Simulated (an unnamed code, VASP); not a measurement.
## Ga2AsP: VASP beside the unnamed code

Aim: how closely do two programs agree when they are given the same cell, functional and k mesh? The cell is generated by rule, not measured, and may not be a known phase. The cell is taken from a series of runs on this material, whose earlier steps may have relaxed, scaled, displaced or heated it; both programs get it as it stands.

Main program and level: unnamed code; plane waves, with VASP 6.6.1 beside it; LDA.

The structure was built from a prototype and need not be the compound's stable phase.

## Step 1: Starting point

The structure is tetragonal, space group P-4m2 (No. 115). The conventional cell has a = 3.887 Å, b = 3.887 Å, c = 21.982 Å, α = 90.00°, β = 90.00°, γ = 90.00°. Ga has 2 P at 2.35 Å and 2 As at 2.41 Å nearest. Ga has 4 As at 2.41 Å nearest. Nearest to Ga lie 4 As at 2.41 Å. Nearest to Ga lie 4 P at 2.35 Å. Ga has 4 P at 2.35 Å nearest. Nearest to As lie 4 Ga at 2.41 Å. Farther neighbours are not listed.

Structure file:

```xyz
16
Lattice="3.8867 0.0000 0.0000 0.0000 3.8867 0.0000 0.0000 0.0000 21.9820" Properties=species:S:1:pos:R:3 pbc="T T T"
Ga    0.0000    0.0000   21.7831
Ga    1.9433    1.9433    2.6471
Ga    0.0000    0.0000    5.4955
Ga    1.9433    1.9433    8.3439
Ga    0.0000    0.0000   11.1899
Ga    1.9433    1.9433   13.8393
Ga    0.0000    0.0000   16.4865
Ga    1.9433    1.9433   19.1336
As    1.9433    0.0000    1.2253
As    0.0000    1.9433    4.0713
As    1.9433    0.0000    6.9196
As    0.0000    1.9433    9.7656
P     1.9433    0.0000   12.5136
P     0.0000    1.9433   15.1628
P     1.9433    0.0000   17.8101
P     0.0000    1.9433   20.4594
```

## Step 2: VASP: relaxation of cell and atoms, LDA

The relaxed volume is the usual yardstick between codes: in a stiff, nearly cubic crystal its relative difference is about their pressure difference at one cell divided by the bulk modulus.

Lines of VASP's logs that name or quote its potential files are left out.

Contents of INCAR:

```
SYSTEM = Ga2AsP
PREC = Accurate
ENCUT = 500
EDIFF = 1E-07
NELM = 120
ISMEAR = 0
SIGMA = 0.01
LREAL = .FALSE.
ALGO = Normal
GGA = CA
NBANDS = 89
LORBIT = 11
LWAVE = .FALSE.
LCHARG = .FALSE.
ISIF = 3
IBRION = 2
NSW = 80
EDIFFG = -0.005
LASPH = .TRUE.
GGA_COMPAT = .FALSE.
NELMIN = 4
EFERMI = MIDGAP
KPAR = 4
```

Contents of POSCAR:

```
Ga2AsP
1.0
    3.8866810000      0.0000000000      0.0000000000
    0.0000000000      3.8866810000      0.0000000000
    0.0000000000      0.0000000000     21.9819580000
Ga As P
8 4 4
Direct
    0.0000000000      0.0000000000      0.9909514885
    0.4999998714      0.4999998714      0.1204223027
    0.0000000000      0.0000000000      0.2500000227
    0.4999998714      0.4999998714      0.3795776973
    0.0000000000      0.0000000000      0.5090485115
    0.4999998714      0.4999998714      0.6295763098
    0.0000000000      0.0000000000      0.7500000227
    0.4999998714      0.4999998714      0.8704237357
    0.4999998714      0.0000000000      0.0557427141
    0.0000000000      0.4999998714      0.1852126185
    0.4999998714      0.0000000000      0.3147874270
    0.0000000000      0.4999998714      0.4442572859
    0.4999998714      0.0000000000      0.5692648489
    0.0000000000      0.4999998714      0.6897837308
    0.4999998714      0.0000000000      0.8102162692
    0.0000000000      0.4999998714      0.9307351966
```

Contents of KPOINTS:

```
Automatic mesh
0
Gamma
8 8 2
0 0 0
```

The projector-augmented-wave data sets are Ga_d, As and P (LDA family, release 64).

Run with:

```
$ mpirun -np 4 vasp_std
```

Numbers of over 12 decimals in the logs are rounded to 6 here.

What it wrote:

```text
[banner, memory and clock lines left out]
running    4 mpi-ranks, on    1 nodes
 distrk:  each k-point on    1 cores,    4 groups
 distr:  one band on    1 cores,    1 groups

 POSCAR found type information on POSCAR GaAsP
 POSCAR found :  3 types and      16 ions
 LDA part: xc-table for (Slater(with rela. corr.)+CA(PZ))
 , standard interpolation
 POSCAR, INCAR and KPOINTS ok, starting setup
 FFT: planning ... GRIDC
 FFT: planning ... GRID_SOFT
 FFT: planning ... GRID
 WAVECAR not read
 entering main loop
       N       E                     dE             d eps       ncg     rms          rms(c)
DAV:   1     0.152465140730E+04    0.15247E+04   -0.59579E+04  5902   0.233E+03
DAV:   2     0.265036773089E+03   -0.12596E+04   -0.12017E+04  5404   0.687E+02
DAV:   3    -0.531011152978E+02   -0.31814E+03   -0.29851E+03  6682   0.217E+02
DAV:   4    -0.806685584553E+02   -0.27567E+02   -0.27084E+02  6152   0.621E+01
DAV:   5    -0.824971726218E+02   -0.18286E+01   -0.18194E+01  7612   0.167E+01    0.110E+01
DAV:   6    -0.806269053359E+02    0.18703E+01   -0.32505E+00  7734   0.140E+01    0.631E+00
DAV:   7    -0.802754377852E+02    0.35147E+00   -0.18121E+00  6181   0.415E+00    0.167E+00
DAV:   8    -0.802571775461E+02    0.18260E-01   -0.30357E-01  6178   0.457E+00    0.442E-01
DAV:   9    -0.802573440197E+02   -0.16647E-03   -0.56953E-02  6939   0.280E+00    0.181E-01
DAV:  10    -0.802573701914E+02   -0.26172E-04   -0.82337E-03  7003   0.130E+00    0.727E-02
DAV:  11    -0.802576863321E+02   -0.31614E-03   -0.32261E-03  6711   0.306E-01    0.466E-02
DAV:  12    -0.802577029294E+02   -0.16597E-04   -0.34087E-04  7141   0.240E-01    0.137E-02
DAV:  13    -0.802577097191E+02   -0.67897E-05   -0.10661E-04  6585   0.123E-01    0.889E-03
DAV:  14    -0.802577129105E+02   -0.31915E-05   -0.35833E-05  8627   0.604E-02    0.550E-03
DAV:  15    -0.802577133298E+02   -0.41924E-06   -0.62451E-06  7716   0.254E-02    0.225E-03
DAV:  16    -0.802577134177E+02   -0.87963E-07   -0.99073E-07  5403   0.943E-03
   1 F= -.80257713E+02 E0= -.80257713E+02  d E =-.802577E+02
[... from here on, the cycles between the ionic steps are left out ...]
   2 F= -.80258211E+02 E0= -.80258211E+02  d E =-.497596E-03
   3 F= -.80258367E+02 E0= -.80258367E+02  d E =-.653559E-03
   4 F= -.80258367E+02 E0= -.80258367E+02  d E =-.653513E-03
   5 F= -.80258381E+02 E0= -.80258381E+02  d E =-.138833E-04
   6 F= -.80258397E+02 E0= -.80258397E+02  d E =-.297727E-04
   7 F= -.80258398E+02 E0= -.80258398E+02  d E =-.313348E-04
   8 F= -.80258410E+02 E0= -.80258410E+02  d E =-.120764E-04
 trial-energy change:   -0.000012  1 .order   -0.000012   -0.000014   -0.000010
 step:   2.5953(harm=  2.5953)  dis= 0.00145  next Energy=   -80.258424 (dE=-0.258E-04)
 bond charge predicted
       N       E                     dE             d eps       ncg     rms          rms(c)
DAV:   1    -0.802583970740E+02    0.13280E-04   -0.77939E-03  5913   0.319E-01    0.253E-02
DAV:   2    -0.802584256992E+02   -0.28625E-04   -0.42594E-04  7470   0.112E-01    0.117E-02
DAV:   3    -0.802584259838E+02   -0.28466E-06   -0.37790E-05  7259   0.311E-02    0.581E-03
DAV:   4    -0.802584252405E+02    0.74335E-06   -0.29808E-06  6712   0.148E-02    0.251E-03
DAV:   5    -0.802584251582E+02    0.82269E-07   -0.74813E-07  5985   0.147E-02
   9 F= -.80258425E+02 E0= -.80258425E+02  d E =-.268927E-04
 curvature:  -2.33 expect dE=-0.452E-04 dE for cont linesearch -0.500E-09
 trial: gam= 1.08414 g(F)=  0.107E-04 g(S)=  0.871E-05 ort = 0.875E-07 (trialstep = 0.631E+00)
 search vector abs. value=  0.615E-04
 reached required accuracy - stopping structural energy minimisation
```

Hardware: 4 MPI ranks of Intel Xeon Platinum 8375C at 2.90GHz (Ice Lake), shared host.

OUTCAR, selected parts (step 2):

```text
ion  position               nearest neighbor table
   1  0.000  0.000  0.991-  16 2.35  16 2.35   9 2.41   9 2.41
   2  0.500  0.500  0.120-   9 2.41   9 2.41  10 2.41  10 2.41
   3  0.000  0.000  0.250-  10 2.41  11 2.41  10 2.41  11 2.41
   4  0.500  0.500  0.380-  12 2.41  12 2.41  11 2.41  11 2.41
   5  0.000  0.000  0.509-  13 2.35  13 2.35  12 2.41  12 2.41
   6  0.500  0.500  0.630-  14 2.35  14 2.35  13 2.35  13 2.35
   7  0.000  0.000  0.750-  15 2.35  14 2.35  15 2.35  14 2.35
   8  0.500  0.500  0.870-  15 2.35  15 2.35  16 2.35  16 2.35
   9  0.500  0.000  0.056-   2 2.41   2 2.41   1 2.41   1 2.41
  10  0.000  0.500  0.185-   3 2.41   3 2.41   2 2.41   2 2.41
  11  0.500  0.000  0.315-   3 2.41   3 2.41   4 2.41   4 2.41
  12  0.000  0.500  0.444-   4 2.41   4 2.41   5 2.41   5 2.41
  13  0.500  0.000  0.569-   5 2.35   5 2.35   6 2.35   6 2.35
  14  0.000  0.500  0.690-   6 2.35   6 2.35   7 2.35   7 2.35
  15  0.500  0.000  0.810-   8 2.35   8 2.35   7 2.35   7 2.35
  16  0.000  0.500  0.931-   1 2.35   1 2.35   8 2.35   8 2.35

  LATTYP: Found a simple tetragonal cell.
 ALAT       =     3.8866810000
 C/A-ratio  =     5.6557144772

 Subroutine GETGRP returns: Found  8 space group operations
 (whereof  4 operations were pure point group operations)

The static configuration has the point symmetry C_2v.
 The point group associated with its full space group is D_2d.

 Found     30 irreducible k-points:

   k-points           NKPTS =     30   k-points in BZ     NKDIM =     30   number of bands    NBANDS=     89

   dimension x,y,z NGX =    28 NGY =   28 NGZ =  160
   dimension x,y,z NGXF=    56 NGYF=   56 NGZF=  320

   ENCUT  =  500.0 eV  36.75 Ry    6.06 a.u.   7.09  7.09 40.08*2*pi/ulx,y,z

   NELECT =     144.0000    total number of electrons

 k-points in reciprocal lattice and weights: Automatic mesh
   0.00000000  0.00000000  0.00000000       0.008
   0.12500000  0.00000000  0.00000000       0.031
   0.25000000  0.00000000  0.00000000       0.031
   0.37500000  0.00000000  0.00000000       0.031
   0.50000000  0.00000000  0.00000000       0.016
   0.12500000  0.12500000  0.00000000       0.031
   0.25000000  0.12500000  0.00000000       0.062
   0.37500000  0.12500000  0.00000000       0.062
   0.50000000  0.12500000  0.00000000       0.031
[...]
0.50000000  0.37500000  0.50000000       0.031
   0.50000000  0.50000000  0.50000000       0.008

 average (electrostatic) potential at core
       1 -66.8214       2 -66.7904       3 -66.7896       4 -66.7904       5 -66.8214
       6 -66.8503       7 -66.8510       8 -66.8503       9 -53.0178      10 -53.0263
      11 -53.0264      12 -53.0178      13 -84.9237      14 -84.9118      15 -84.9118
      16 -84.9237

 E-fermi :   5.0324

 k-point     1 :       0.0000    0.0000    0.0000
  band No.  band energies     occupation
    ...
     68       3.7849      2.00000
     69       3.7849      2.00000
     70       4.4061      2.00000
     71       4.4964      2.00000
     72       4.4964      2.00000
     73       5.5685      0.00000
     74       5.5911      0.00000
     75       5.6159      0.00000
     76       5.8578      0.00000
     77       6.0829      0.00000
    ...

 k-point     2 :       0.1250    0.0000    0.0000
  band No.  band energies     occupation
    ...
     68       3.7989      2.00000
     69       3.8969      2.00000
     70       3.9147      2.00000
     71       3.9902      2.00000
     72       4.4439      2.00000
     73       5.8310      0.00000
     74       6.1206      0.00000
     75       6.3344      0.00000
     76       6.4270      0.00000
     77       6.7225      0.00000
    ...

 k-point     3 :       0.2500    0.0000    0.0000
  band No.  band energies     occupation
    ...
     68       3.6082      2.00000
     69       3.7101      2.00000
     70       3.7115      2.00000
     71       3.7983      2.00000
     72       4.2654      2.00000
     73       6.1172      0.00000
     74       6.1557      0.00000
     75       6.2187      0.00000
     76       6.5177      0.00000
     77       6.7429      0.00000
    ...

  Total        0.0350863      0.0350863      0.0206589      0.0000000      0.0000000      0.0000000
  in kB        0.1688547      0.1688547      0.0994222      0.0000000      0.0000000      0.0000000
  external PRESSURE =       0.1457106 kB  Pullay stress =       0.0000000 kB

  energy-cutoff  :      500.00
  volume of cell :      332.92
      direct lattice vectors                 reciprocal lattice vectors
     3.889760544  0.000000000  0.000000000     0.257085234  0.000000000  0.000000000
     0.000000000  3.889760544  0.000000000     0.000000000  0.257085234  0.000000000
     0.000000000  0.000000000 22.003354589     0.000000000  0.000000000  0.045447616

 POSITION                                       TOTAL-FORCE (eV/Angst)
 -----------------------------------------------------------------------------------
      0.00000      0.00000     21.80101         0.000000      0.000000     -0.004017
      1.94488      1.94488      2.64882         0.000000      0.000000     -0.004658
      0.00000      0.00000      5.50084         0.000000      0.000000     -0.000000
      1.94488      1.94488      8.35286         0.000000      0.000000      0.004658
      0.00000      0.00000     11.20403         0.000000      0.000000      0.004017
      1.94488      1.94488     13.85368         0.000000      0.000000      0.004112
      0.00000      0.00000     16.50252         0.000000      0.000000     -0.000000
      1.94488      1.94488     19.15135         0.000000      0.000000     -0.004112
      1.94488      0.00000      1.22426         0.000000      0.000000      0.002951
      0.00000      1.94488      4.07516         0.000000      0.000000     -0.004572
      1.94488      0.00000      6.92652         0.000000      0.000000      0.004572
      0.00000      1.94488      9.77742         0.000000      0.000000     -0.002951
      1.94488      0.00000     12.52801         0.000000      0.000000     -0.002629
      0.00000      1.94488     15.17772         0.000000      0.000000      0.004418
      1.94488      0.00000     17.82732         0.000000      0.000000     -0.004418
      0.00000      1.94488     20.47703         0.000000      0.000000      0.002629
 -----------------------------------------------------------------------------------
    total drift:                                0.001026      0.001026     -0.001039

  FREE ENERGIE OF THE ION-ELECTRON SYSTEM (eV)
  ---------------------------------------------------
  free  energy   TOTEN  =       -80.2584251582 eV

  energy  without entropy=      -80.2584251582  energy(sigma->0) =      -80.25842516

 reached required accuracy - stopping structural energy minimisation

 total charge
# of ion       s       p       d       tot
------------------------------------------
    1        0.885   0.861  10.007  11.753
    2        0.894   0.853  10.002  11.749
    3        0.895   0.852  10.002  11.749
    4        0.894   0.853  10.002  11.749
    5        0.885   0.861  10.007  11.753
    6        0.877   0.868  10.012  11.757
    7        0.876   0.868  10.012  11.757
    8        0.877   0.868  10.012  11.757
    9        1.213   1.631   0.034   2.878
   10        1.214   1.628   0.035   2.876
   11        1.214   1.628   0.035   2.876
   12        1.213   1.631   0.034   2.878
   13        1.025   1.516   0.000   2.541
   14        1.025   1.518   0.000   2.543
   15        1.025   1.518   0.000   2.543
   16        1.025   1.516   0.000   2.541
--------------------------------------------------
tot         16.039  19.466  80.194 115.700

[... 3 further parts left out ...]
```

CONTCAR:

```
Ga2AsP
   1.00000000000000
     3.8897605442273031    0.0000000000000000    0.0000000000000000
     0.0000000000000000    3.8897605442273031    0.0000000000000000
     0.0000000000000000    0.0000000000000000   22.0033545887940321
  Ga              As              P
     8     4     4
Direct
     0.0000000000000000    0.0000000000000000    0.9908037437582062
     0.4999998714000000    0.4999998714000000    0.1203825250462915
     0.0000000000000000    0.0000000000000000    0.2500000227000001
     0.4999998714000000    0.4999998714000000    0.3796174749537085
     0.0000000000000000    0.0000000000000000    0.5091962562417938
     0.4999998714000000    0.4999998714000000    0.6296166700632438
     0.0000000000000000    0.0000000000000000    0.7500000227000001
     0.4999998714000000    0.4999998714000000    0.8703833754367581
     0.4999998714000000    0.0000000000000000    0.0556397118643815
     0.0000000000000000    0.4999998714000000    0.1852062091629648
     0.4999998714000000    0.0000000000000000    0.3147938363370372
     0.0000000000000000    0.4999998714000000    0.4443602881356185
     0.4999998714000000    0.0000000000000000    0.5693680190405268
     0.0000000000000000    0.4999998714000000    0.6897910020573684
     0.4999998714000000    0.0000000000000000    0.8102089979426316
     0.0000000000000000    0.4999998714000000    0.9306320264594681
```

The run keeps the 8 symmetry operations of its start, so it cannot find a distortion of lower symmetry.

[end of part 1 of 2]

[Lines on the potential files, build, host, timing and source positions are cut from VASP's logs without a mark.]

[Logs are printed without paths, hosts, clocks, repeated set-up lines and the standing remarks that a program may print on its own settings, such as how far it seeks lower states.]

[Hosts, paths, dates, database ids (printed as entryN), source tags and the programs' standing remarks are cut or masked in the printed files.]

[VASP runs that did not converge can be left out without a line of their own.]
